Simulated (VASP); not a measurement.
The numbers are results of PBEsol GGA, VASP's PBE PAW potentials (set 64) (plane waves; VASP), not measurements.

A VASP calculation is set up with these files.

**INCAR**
```
SYSTEM  =  BeCl2
PREC  =  Accurate; ENCUT  =  400; LREAL  =  .False.
LASPH  =  .True.
EDIFF  =  1E-6; NELM  =  100; ALGO  =  Normal
ISMEAR  =  0; SIGMA  =  0.05
GGA  =  PS
IBRION  =  2; NSW  =  60; ISIF  =  3
EDIFFG  =  -0.02
LWAVE  =  .False.; LCHARG  =  .False.
```

KPOINTS:
```
Automatic mesh
0
gamma
 5 5 5
0 0 0
```

POSCAR:
```
BeCl2
1
   -2.8240434554     5.2421835516     2.5952094808
    2.8240434554    -5.2421835516     2.5952094808
    2.8240434554     5.2421835516    -2.5952094808
Be Cl
2 4
Direct
  0.2500000000   0.2500000000   0.0000000000
  0.7500000000   0.7500000000   0.0000000000
  0.6043793576   0.3052064121   0.9095857697
  0.3956206424   0.6947935879   0.0904142303
  0.8956206424   0.8052064121   0.7008270545
  0.1043793576   0.1947935879   0.2991729455
```

POTCAR, in this order: Be Cl (PBE.64 set). Program: vasp_std.

What VASP printed:

**OSZICAR**
```
       N       E                     dE             d eps       ncg     rms          rms(c)
DAV:   1     0.198443163145E+03    0.19844E+03   -0.11687E+04  1080   0.108E+03
DAV:   2    -0.765606568494E+01   -0.20610E+03   -0.19992E+03  1604   0.226E+02
DAV:   3    -0.246043764891E+02   -0.16948E+02   -0.16903E+02  1296   0.792E+01
DAV:   4    -0.249235059623E+02   -0.31913E+00   -0.31861E+00  1320   0.130E+01
DAV:   5    -0.249324392727E+02   -0.89333E-02   -0.89300E-02  1268   0.220E+00    0.104E+01
DAV:   6    -0.245416315775E+02    0.39081E+00   -0.78499E-01  1276   0.492E+00    0.510E+00
DAV:   7    -0.244951237723E+02    0.46508E-01   -0.48690E-01  1292   0.378E+00    0.200E+00
DAV:   8    -0.245007868931E+02   -0.56631E-02   -0.27594E-02  1284   0.119E+00    0.946E-01
DAV:   9    -0.245015203865E+02   -0.73349E-03   -0.32150E-03  1288   0.370E-01    0.307E-01
DAV:  10    -0.245018882133E+02   -0.36783E-03   -0.15211E-03  1296   0.235E-01    0.438E-02
DAV:  11    -0.245019934191E+02   -0.10521E-03   -0.89903E-05  1288   0.576E-02    0.338E-02
DAV:  12    -0.245020413632E+02   -0.47944E-04   -0.39006E-05  1248   0.393E-02    0.174E-02
DAV:  13    -0.245020447955E+02   -0.34323E-05   -0.78091E-06  1288   0.167E-02    0.494E-03
DAV:  14    -0.245020453304E+02   -0.53496E-06   -0.16269E-06   848   0.702E-03
   1 F= -.24502045E+02 E0= -.24502045E+02  d E =-.245020E+02
```

**OUTCAR**
```
------------------------ aborting loop because EDIFF is reached ----------------------------------------
  FORCE on cell =-STRESS in cart. coord.  units (eV):
  Direction    XX          YY          ZZ          XY          YZ          ZX
  --------------------------------------------------------------------------------------
  Total       -0.0670584     -0.0094599      0.0049091     -0.0000000      0.0000000      0.0000000
  in kB       -0.6991137     -0.0986242      0.0511800     -0.0000000      0.0000000      0.0000000
  external PRESSURE =      -0.2488526 kB  Pullay stress =       0.0000000 kB
  volume of cell :      153.68
      direct lattice vectors                 reciprocal lattice vectors
    -2.824043455  5.242183552  2.595209481     0.000000000  0.095380102  0.192662675
     2.824043455 -5.242183552  2.595209481     0.177051100  0.000000000  0.192662675
     2.824043455  5.242183552 -2.595209481     0.177051100  0.095380102  0.000000000
  FREE ENERGIE OF THE ION-ELECTRON SYSTEM (eV)
  ---------------------------------------------------
  free  energy   TOTEN  =       -24.5020453304 eV

  energy  without entropy=      -24.5020453304  energy(sigma->0) =      -24.50204533

 reached required accuracy - stopping structural energy minimisation
```
(Selected blocks of OUTCAR.)

Without a dispersion term in the relaxation, distances and binding between the weakly bound layers, chains or molecules are unreliable, and so is what depends on them.

The structure comes from a computed database's BeCl2 entry (Ibam), a phase known from measurement. It was relaxed first, which changed the volume by +10 %. The start is the result of an earlier pass.
